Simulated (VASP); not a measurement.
# LuSb (zincblende type (invented)) (R3m) in VASP: a series of runs

LuSb (zincblende type (invented)) is run at these levels: PBEsol; tasks: single point, relaxation of the atoms.

Program: VASP 6.6.1. These are calculated values, not measurements. Logs are shortened: lines on timing, memory, paths and dates and some standing lists are left out, and cuts for length are marked.

## 1. The cell of the first run

The structure is trigonal, space group R3m (No. 160). Conventional cell: a = 4.748 Å, b = 4.748 Å, c = 11.805 Å, α = 90.00°, β = 90.00°, γ = 120.00°. Within 3.8 Å of Lu (site symmetry 3m) lie 4 Sb at 2.92 Å. Sb (site symmetry 3m) has 4 Lu at 2.92 Å within 3.8 Å.

## 2. Single point, PBEsol (strain trig of +0.005, then relaxed in part)

The input, INCAR:

```
SYSTEM = LuSb
PREC     = Accurate       ! precision mode
ENCUT    = 520            ! plane-wave cutoff, eV
EDIFF    = 1E-6           ! SCF threshold, eV
ISMEAR   = 0              ! smearing method
SIGMA    = 0.01           ! smearing width, eV
LREAL    = .FALSE.        ! projectors in reciprocal space
LASPH    = .TRUE.         ! aspherical terms in the spheres
NELM     = 60             ! most SCF steps
ALGO     = Normal         ! electronic algorithm
ISIF     = 2              ! what is computed and relaxed
LWAVE    = .FALSE.        ! write WAVECAR
LCHARG   = .FALSE.        ! write CHGCAR
GGA      = PS             ! functional
NBANDS   = 22             ! bands
```

The input, KPOINTS:

```
regular mesh
0
G
  6 6 6
  0 0 0
```

The input, POSCAR:

```
LuSb
1.0
    0.0337407013      3.3909404847      3.3909404847
    3.3909404847      0.0337407013      3.3909404847
    3.3909404847      3.3909404847      0.0337407013
Lu Sb
1 1
Direct
    0.0011128190      0.0011128190      0.0011128190
    0.2488871810      0.2488871810      0.2488871810
```

Potentials or basis: VASP PAW PBE potentials, release 64 (Lu, Sb).

Run with:

```
$ cat potpaw_PBE.64/Lu/POTCAR potpaw_PBE.64/Sb/POTCAR > POTCAR
$ mpirun -np 1 vasp_std > vasp.out
```

OUTCAR:

```text
SYSTEM = LuSb
   PREC = Accurate
   ENCUT = 520
   EDIFF = 1E-6
   ISMEAR = 0
   LREAL = .FALSE.
   LASPH = .TRUE.
   NELM = 60
   ISIF = 2
   GGA = PS

 ion  position               nearest neighbor table
   1  0.001  0.001  0.001-   2 2.92   2 2.92   2 2.92   2 2.92
   2  0.249  0.249  0.249-   1 2.92   1 2.92   1 2.92   1 2.92

  LATTYP: Found a trigonal (rhomboedric) cell.
 ALAT       =     4.7956327191
 COS(alpha) =     0.5099250056

  Lattice vectors:

 A1 = (   0.0337407013,   3.3909404847,   3.3909404847)
 A2 = (   3.3909404847,   0.0337407013,   3.3909404847)
 A3 = (   3.3909404847,   3.3909404847,   0.0337407013)

Analysis of symmetry for initial positions (statically):
=====================================================================
 Subroutine PRICEL returns:
 Original cell was already a primitive cell.

 Routine SETGRP: Setting up the symmetry group for a
 trigonal (rhombohedral) supercell.

 Subroutine GETGRP returns: Found  6 space group operations
 (whereof  6 operations were pure point group operations)
 out of a pool of 12 trial point group operations.

The static configuration has the point symmetry C_3v.

Analysis of symmetry for dynamics (positions and initial velocities):
=====================================================================
 Subroutine PRICEL returns:
 Original cell was already a primitive cell.

 Routine SETGRP: Setting up the symmetry group for a
 trigonal (rhombohedral) supercell.

 Subroutine GETGRP returns: Found  6 space group operations
 (whereof  6 operations were pure point group operations)
 out of a pool of 12 trial point group operations.

The dynamic configuration has the point symmetry C_3v.

 Subroutine INISYM returns: Found  6 space group operations
 (whereof  6 operations are pure point group operations),
 and found     1 'primitive' translations

----------------------------------------------------------------------------------------

                                     Primitive cell

  volume of cell :      76.8174

  direct lattice vectors                    reciprocal lattice vectors
     0.033740701  3.390940485  3.390940485    -0.149670940  0.148196350  0.148196350
     3.390940485  0.033740701  3.390940485     0.148196350 -0.149670940  0.148196350
     3.390940485  3.390940485  0.033740701     0.148196350  0.148196350 -0.149670940

  length of vectors
     4.795632719  4.795632719  4.795632719     0.257537776  0.257537776  0.257537776

  position of ions in fractional coordinates (direct lattice)
     0.001112819  0.001112819  0.001112819
     0.248887181  0.248887181  0.248887181

  ion indices of the primitive-cell ions
   primitive index   ion index
                 1           1
                 2           2

----------------------------------------------------------------------------------------

 KPOINTS: regular mesh

Automatic generation of k-mesh.
 Grid dimensions read from file:
 generate k-points for:    6    6    6

 Generating k-lattice:

  Cartesian coordinates                     Fractional coordinates (reciprocal lattice)
    -0.024945157  0.024699392  0.024699392     0.166666667  0.000000000  0.000000000
     0.024699392 -0.024945157  0.024699392     0.000000000  0.166666667  0.000000000
     0.024699392  0.024699392 -0.024945157     0.000000000  0.000000000  0.166666667

  Length of vectors
     0.042922963  0.042922963  0.042922963

  Shift w.r.t. Gamma in fractional coordinates (k-lattice)
     0.000000000  0.000000000  0.000000000

 Subroutine IBZKPT returns following result:
 ===========================================

 Found     32 irreducible k-points:

 Following reciprocal coordinates:
            Coordinates               Weight
  0.000000  0.000000  0.000000      1.000000
  0.166667  0.000000 -0.000000      6.000000
  0.333333  0.000000 -0.000000      6.000000
  0.500000  0.000000 -0.000000      3.000000
  0.166667  0.166667  0.000000      6.000000
  0.333333  0.166667 -0.000000     12.000000
[... 16 lines left out ...]
  0.500000  0.500000  0.166667      6.000000
 -0.333333  0.500000  0.166667     12.000000
 [... further k-points ...]
   k-points           NKPTS =     32   k-points in BZ     NKDIM =     32   number of bands    NBANDS=     22
   number of dos      NEDOS =    301   number of ions     NIONS =      2
   total plane-waves  NPLWV =  46656
   dimension x,y,z NGX =    36 NGY =   36 NGZ =   36
   dimension x,y,z NGXF=    72 NGYF=   72 NGZF=   72
   ions per type =               1   1
   NGX,Y,Z   is equivalent  to a cutoff of  12.48, 12.48, 12.48 a.u.
   NGXF,Y,Z  is equivalent  to a cutoff of  24.96, 24.96, 24.96 a.u.
 SYSTEM =  LuSb
   PREC   = accura    normal or accurate (medium, high low for compatibility)
   ISTART =      0    job   : 0-new  1-cont  2-samecut
   ICHARG =      2    charge: 1-file 2-atom 10-const
   ISPIN  =      1    spin polarized calculation?
   LNONCOLLINEAR =      F non collinear calculations
   LSORBIT =      F    spin-orbit coupling
   LASPH  =      T    aspherical Exc in radial PAW
   ENCUT  =  520.0 eV  38.22 Ry    6.18 a.u.   8.92  8.92  8.92*2*pi/ulx,y,z
   NELM   =     60;   NELMIN=  2; NELMDL= -5     # of ELM steps
   EDIFF  = 0.1E-05   stopping-criterion for ELM
   LREAL  =      F    real-space projection
   EDIFFG = 0.1E-04   stopping-criterion for IOM
   NSW    =      0    number of steps for IOM
   IBRION =     -1    ionic relax: 0-MD 1-quasi-New 2-CG
   NFREE  =      0    steps in history (QN), initial steepest desc. (CG)
   ISIF   =      2    stress and relaxation
   ISYM   =      2    0-nonsym 1-usesym 2-fastsym
   POTIM  = 0.5000    time-step for ionic-motion
   TEBEG  =    0.0;   TEEND  =   0.0 temperature during run
   PSTRESS=    0.0 pullay stress
   NELECT =      30.0000    total number of electrons
   NUPDOWN=      -1.0000    fix difference up-down
   EMIN   =  10.00;   EMAX   =-10.00  energy-range for DOS
   EFERMI =   0.00;   METHOD = LEGACY
   ISMEAR =     0;   SIGMA  =   0.01  broadening in eV -4-tet -1-fermi 0-gaus
   EFERMI_NEDOS =   21; number of points for ismear=-14 and -15
   IALGO  =     38    algorithm
   IMIX   =      4    mixing-type and parameters
     AMIX     =   0.40;   BMIX     =  1.00
     AMIX_MAG =   1.60;   BMIX_MAG =  1.00
  volume/ion in A,a.u.               =      38.41       259.19
  Fermi-wavevector in a.u.,A,eV,Ry     =   1.196636  2.261314 19.482687  1.431937
  Thomas-Fermi vector in A             =   2.332571
   LORBIT       =      0    0 simple, 1 ext, 2 COOP (PROOUT), +10 PAW based schemes
   GGA     = PS    functional components
   LHFCALC =     F    Hartree Fock is set to
   AEXX    =    0.0000 exact exchange contribution
   IVDW    =     0    specifies the selected vdW correction
   LEPSILON=     F    determine dielectric tensor
   LRPA    =     F    only Hartree local field effects (RPA)
 non-spin polarized calculation
 Gauss-broadening in eV      SIGMA  =   0.01
  energy-cutoff  :      520.00
  volume of cell :       76.82
 maximum number of plane-waves:      2085
   NGX = 17   NGY = 17   NGZ = 17

 number of electron      29.9999998 magnetization

 Free energy of the ion-electron system (eV)
  ---------------------------------------------------
  ext. energy  EPLUGINS =         0.00000000
  ---------------------------------------------------
  free energy    TOTEN  =       -10.34739714 eV

  energy without entropy =      -10.34739714  energy(sigma->0) =      -10.34739714

 E-fermi :   1.6569     XC(G=0):  -8.7504

 val. band max:        1.4626381218   @ k =   0.5000   0.5000   0.0000
 cond. band min:       2.8603543025   @ k =   0.5000   0.5000   0.0000
 fundamental gap:      1.3977161807
 Fermi energy:         1.6568908268

 k-point     1 :       0.0000    0.0000    0.0000
  band No.  band energies     occupation
      1     -54.3973      2.00000
      2     -25.0467      2.00000
      3     -25.0467      2.00000
      4     -25.0447      2.00000
      5      -6.8575      2.00000
      6      -3.0374      2.00000
[... 14 lines left out ...]
     21       8.1773      0.00000
     22       8.7108      0.00000

 k-point     2 :       0.1667    0.0000   -0.0000
  band No.  band energies     occupation
      1     -54.3972      2.00000
      2     -25.0520      2.00000
      3     -25.0475      2.00000
      4     -25.0457      2.00000
      5      -6.6894      2.00000
      6      -3.0366      2.00000
[... 14 lines left out ...]
     21       8.0151      0.00000
     22       8.4487      0.00000

 k-point     3 :       0.3333    0.0000   -0.0000
  band No.  band energies     occupation
      1     -54.3971      2.00000
      2     -25.0630      2.00000
      3     -25.0493      2.00000
      4     -25.0473      2.00000
      5      -6.3143      2.00000
      6      -3.0344      2.00000
[... 14 lines left out ...]
     21       6.9731      0.00000
     22       8.9792      0.00000

 k-point     4 :       0.5000    0.0000   -0.0000
  band No.  band energies     occupation
      1     -54.3970      2.00000
      2     -25.0684      2.00000
      3     -25.0501      2.00000
      4     -25.0482      2.00000
      5      -6.1011      2.00000
      6      -3.0346      2.00000
[... 14 lines left out ...]
     21       6.2578      0.00000
     22      10.4865      0.00000

 k-point     5 :       0.1667    0.1667    0.0000
  band No.  band energies     occupation
      1     -54.3972      2.00000
      2     -25.0518      2.00000
      3     -25.0486      2.00000
      4     -25.0471      2.00000
      5      -6.6338      2.00000
      6      -3.0369      2.00000
[... 417 lines left out ...]
 k-point    22 :      -0.1667    0.3333    0.1667
  band No.  band energies     occupation
      1     -54.3970      2.00000
      2     -25.0645      2.00000
      3     -25.0544      2.00000
      4     -25.0501      2.00000
      5      -6.0481      2.00000
      6      -3.0395      2.00000
[... 14 lines left out ...]
     21       8.0009      0.00000
     22       8.7725      0.00000

 k-point    23 :       0.5000    0.5000    0.1667
  band No.  band energies     occupation
      1     -54.3969      2.00000
      2     -25.0656      2.00000
      3     -25.0544      2.00000
      4     -25.0532      2.00000
      5      -5.9110      2.00000
      6      -3.0407      2.00000
[... 14 lines left out ...]
     21       8.7516      0.00000
     22       9.3263      0.00000

 k-point    24 :      -0.3333    0.5000    0.1667
  band No.  band energies     occupation
      1     -54.3969      2.00000
      2     -25.0663      2.00000
      3     -25.0560      2.00000
      4     -25.0535      2.00000
      5      -5.8322      2.00000
      6      -3.0437      2.00000
[... 14 lines left out ...]
     21       9.3373      0.00000
     22       9.4455      0.00000

 [... further k-points ...]
[... 5 lines left out ...]
  --------------------------------------------------------------------------------------
  -------------------------------------------------------------------------------------
  Total        0.1113541      0.1113541      0.1113541     -0.0316237     -0.0316237     -0.0316237
  in kB        2.3225070      2.3225070      2.3225070     -0.6595743     -0.6595743     -0.6595743
  external PRESSURE =       2.3225070 kB  Pullay stress =       0.0000000 kB

 VOLUME and BASIS-vectors are now :
 -----------------------------------------------------------------------------
  energy-cutoff  :      520.00
  volume of cell :       76.82
      direct lattice vectors                 reciprocal lattice vectors
     0.033740701  3.390940485  3.390940485    -0.149670940  0.148196350  0.148196350
     3.390940485  0.033740701  3.390940485     0.148196350 -0.149670940  0.148196350
     3.390940485  3.390940485  0.033740701     0.148196350  0.148196350 -0.149670940

 POSITION                                       TOTAL-FORCE (eV/Angst)
 -----------------------------------------------------------------------------------
      0.00758      0.00758      0.00758         0.001004      0.001004      0.001004
      1.69632      1.69632      1.69632        -0.001004     -0.001004     -0.001004
 -----------------------------------------------------------------------------------
    total drift:                               -0.000610     -0.000610     -0.000610

  FREE ENERGIE OF THE ION-ELECTRON SYSTEM (eV)
  ---------------------------------------------------
  free  energy   TOTEN  =       -10.3473971369 eV

  energy  without entropy=      -10.3473971369  energy(sigma->0) =      -10.34739714
```

It took 25 s on 1 thread of AMD EPYC 9R45 (Zen 5), shared host; peak memory 0.21 GiB.

What came out:

```
Free energy            : -10.3474 eV
Pressure               : 0.2 GPa
Band gap on the k mesh : 1.40 eV
```

Caveat: the cell differs from its parent crystal (strain trig of +0.005, then relaxed in part); the PAW data sets were made with another functional, which shifts forces and pressure a little; spin-orbit coupling is left out, which moves the levels of the heavy elements. A k mesh can miss the band edges.

## 3. Relaxation of the atoms, PBEsol (strain trig of +0.005)

The input, INCAR:

```
SYSTEM = LuSb
ALGO = Normal ; EDIFF = 1E-6
EDIFFG = -0.002 ; ENCUT = 520
GGA = PS ; IBRION = 2
ISIF = 2 ; ISMEAR = 0
LASPH = .True. ; LCHARG = .False.
LREAL = .False. ; LWAVE = .False.
NELM = 60 ; NSW = 50
PREC = Accurate ; SIGMA = 0.01
```

The input, KPOINTS:

```
k-points
0
Gamma
  6 6 6
  0 0 0
```

The input, POSCAR:

```
LuSb
1.0
    0.0337407013      3.3909404847      3.3909404847
    3.3909404847      0.0337407013      3.3909404847
    3.3909404847      3.3909404847      0.0337407013
Lu Sb
1 1
Direct
    0.0000000000      0.0000000000      0.0000000000
    0.2500000000      0.2500000000      0.2500000000
```

Potentials or basis: VASP PAW PBE potentials, release 64 (Lu, Sb).

Run with:

```
$ cat potpaw_PBE.64/Lu/POTCAR potpaw_PBE.64/Sb/POTCAR > POTCAR
$ mpirun -np 1 vasp_std > vasp.out
```

Run time: 50 s. Hardware: 1 thread of AMD EPYC 9R45 (Zen 5), shared host; peak memory 0.21 GiB.

Results (log left out):

```yaml
Free_energy: -10.3474 eV
Energy_gained_by_relaxing: 1.0 meV/atom
Ionic_steps: 4
Pressure_after_relaxing: 0.1 GPa
Band_gap_on_the_k_mesh: 1.40 eV
```

Stress tensor (GPa, compression positive):
```
 0.09 -0.06 -0.06
-0.06  0.09 -0.06
-0.06 -0.06  0.09
```

The path:
```csv
step,energy change (eV),largest force (eV/Å),pressure (GPa)
1,0.0000,0.1512,0.17
2,-0.0016,0.0699,0.08
3,-0.0020,0.0030,0.08
4,-0.0020,0.0002,0.09
```

Final structure:
```
CELL_PARAMETERS angstrom
0.03374 3.39094 3.39094
3.39094 0.03374 3.39094
3.39094 3.39094 0.03374
ATOMIC_POSITIONS crystal
Lu 0.00113 0.00113 0.00113
Sb 0.24887 0.24887 0.24887
```

Levels at points of the mesh, in eV from the valence-band top:
```
           k point  band 11  band 12  band 13  band 14  band 15  band 16  band 17  band 18  band 19
(0.00, 0.00, 0.00)    -4.48    -4.47    -0.51    -0.43    -0.43     2.77     3.13     3.13     6.72
(0.50, 0.00, 0.00)    -4.48    -4.48    -2.19    -0.27    -0.25     2.76     3.34     3.44     4.63
(0.50, 0.50, 0.00)    -4.49    -4.47    -2.36    -0.07     0.00     1.40     2.39     3.84     3.98
(0.50, 0.50, 0.50)    -4.48    -4.48    -2.25    -0.21    -0.21     2.76     3.38     3.38     4.70
```

Caveat: the cell differs from its parent crystal (strain trig of +0.005); the PAW data sets were made with another functional, which shifts forces and pressure a little; spin-orbit coupling is left out, which moves the levels of the heavy elements. A k mesh can miss the band edges.
